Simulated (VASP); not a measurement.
Computed with PBE GGA with spin-orbit coupling, VASP's PBE PAW potentials (set 64) (plane waves; VASP).

The input files of a VASP run:

### KPOINTS
```
Automatic mesh
0
Gamma
12 12 7
0 0 0
```

File POSCAR:
```
W2C
1
    3.0982940000     0.0000000000     0.0000000000
   -1.5491470000     2.6832010000     0.0000000000
    0.0000000000     0.0000000000     4.7214720000
W C
2 1
Direct
  0.3333330000   0.6666670000   0.7463300000
  0.6666670000   0.3333330000   0.2536700000
  0.0000000000   0.0000000000   0.0000000000
```

INCAR:
```
SYSTEM = W2C
PREC = Accurate; ENCUT = 400; LREAL = .FALSE.
LASPH = .TRUE.
EDIFF = 1E-6; NELM = 100; ALGO = Normal
LMAXMIX = 6
ISMEAR = -1; SIGMA = 0.1
GGA = PE; GGA_COMPAT = .FALSE.
MAGMOM = 0.0 0.0 0.0 0.0 0.0 0.0 0.0 0.0 0.0
LSORBIT = .TRUE.; LNONCOLLINEAR = .TRUE.
ISIF = 2
LWAVE = .FALSE.; LCHARG = .FALSE.; LORBIT = 11
```

POTCAR, in this order: W_sv C (PBE.64 set). Program: vasp_ncl.

At this cut-off the stress carries a Pulay error, which pulls relaxed volumes low.

**Question.** Estimate the energy per atom (σ→0), pressure, band gap (on the k-mesh).

**Answer.** 
The energy per atom (σ→0) is -12.171 eV/atom. The band gap (on the k-mesh) is none (metal, semimetal or under 0.01 eV) and the pressure comes out as -9.55 GPa.

OSZICAR:
```
...
DAV:   9    -0.365398450258E+02    0.56813E-02   -0.13470E-02 11632   0.922E-01    0.479E-01
DAV:  10    -0.365388697132E+02    0.97531E-03   -0.77264E-03 11560   0.665E-01    0.145E-01
DAV:  11    -0.365387139290E+02    0.15578E-03   -0.34896E-03 11520   0.449E-01    0.593E-02
DAV:  12    -0.365386452100E+02    0.68719E-04   -0.72177E-04 11632   0.172E-01    0.327E-02
DAV:  13    -0.365386391312E+02    0.60789E-05   -0.38644E-05 10208   0.456E-02    0.938E-03
DAV:  14    -0.365386386534E+02    0.47777E-06   -0.14506E-05  8776   0.176E-02    0.778E-03
DAV:  15    -0.365386383081E+02    0.34530E-06   -0.23492E-06  8712   0.113E-02
   1 F= -.36538638E+02 E0= -.36513101E+02  d E =-.510738E-01  mag=     0.0000     0.0000    -0.0000
```

The structure is a computed database's W2C entry with its cell scaled, so the negative pressure is mainly that of a stretched cell; how it stands against other phases isn't given here. The cell was not relaxed at this level. The run is one of a series of settings (GGA_COMPAT = .FALSE., LNONCOLLINEAR = .TRUE., LSORBIT = .TRUE., MAGMOM = 0.0 0.0 0.0 0.0 0.0 0.0 0.0 0.0 0.0, program vasp_ncl against the base run), some of them coarse on purpose.
